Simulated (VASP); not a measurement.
OSZICAR of a VASP run on InP (zinc blende):

File OSZICAR:
```
       N       E                     dE             d eps       ncg     rms          rms(c)
DAV:   1     0.996870438628E+02    0.99687E+02   -0.74636E+03   533   0.123E+03
DAV:   2    -0.136274393635E+01   -0.10105E+03   -0.98433E+02   535   0.287E+02
DAV:   3    -0.856234510819E+01   -0.71996E+01   -0.71574E+01   700   0.846E+01
DAV:   4    -0.874912122543E+01   -0.18678E+00   -0.18668E+00   608   0.158E+01
DAV:   5    -0.875603750949E+01   -0.69163E-02   -0.69161E-02   766   0.250E+00    0.482E+00
DAV:   6    -0.838963566779E+01    0.36640E+00   -0.75108E-01   765   0.142E+01    0.297E+00
DAV:   7    -0.837146028272E+01    0.18175E-01   -0.16094E-01   708   0.313E+00    0.113E+00
DAV:   8    -0.837221863220E+01   -0.75835E-03   -0.12838E-02   629   0.157E+00    0.272E-01
DAV:   9    -0.837305353360E+01   -0.83490E-03   -0.22341E-03   658   0.643E-01    0.180E-01
DAV:  10    -0.837309767903E+01   -0.44145E-04   -0.17487E-04   656   0.114E-01    0.121E-01
DAV:  11    -0.837316618881E+01   -0.68510E-04   -0.58602E-05   580   0.534E-02    0.350E-02
DAV:  12    -0.837317998644E+01   -0.13798E-04   -0.36600E-05   638   0.951E-02    0.182E-02
DAV:  13    -0.837318035876E+01   -0.37232E-06   -0.20312E-06   600   0.129E-02    0.149E-02
DAV:  14    -0.837318076021E+01   -0.40144E-06   -0.94991E-07   570   0.798E-03    0.434E-03
DAV:  15    -0.837318082005E+01   -0.59846E-07   -0.46016E-08   665   0.216E-03    0.225E-03
DAV:  16    -0.837318082454E+01   -0.44836E-08   -0.22108E-09   350   0.581E-04
   1 F= -.83731808E+01 E0= -.83731554E+01  d E =-.837318E+01
```

### Question
Which electronic solver shows in the log?

### Answer
It is blocked Davidson (ALGO = Normal, or the opening steps of other solvers). The INCAR had ALGO = Normal.

### Question
Can the final energy be trusted as converged?

### Answer
Self-consistency was reached. It stopped with EDIFF = 1E-8, NELM = 100, NSW = 30 and EDIFFG = -0.001 after 1 ionic step (PBE GGA, plane waves, VASP's PBE PAW potentials (set 64)).

The compound is InP in the zinc blende structure. This cell is one point of a volume scan, at 1.06 of the reference volume.
